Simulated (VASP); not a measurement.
SiC (4h): the PBEsol gap over mesh and path against the volume, with shape and ions relaxed at each volume; PBEsol's own equilibrium is at 10.351 Å³/atom. VASP (PAW), 520 eV cut-off, 9×9×3 Γ-centred mesh, Gaussian smearing of 0.050 eV, potentials Si C.  Fit the value as a straight line in ln V.

```csv
V (Å³/atom),PBEsol gap over mesh and path (eV)
9.109,2.126
9.419,2.123
9.73,2.121
10.04,2.115
10.351,2.109
10.661,2.102
```

Question: Fit the rows as the text says and predict the value at 10.972.

Answer: The slope against ln V is -0.15 eV, the volume deformation potential of this gap. The line misses the rows by up to 0.003 and gives 2.100 at 10.972. The run gave 2.093, -0.007 from the line.

Left out are failed runs and those whose mesh is unfit for this quantity.

The compound is SiC in the 4h structure.
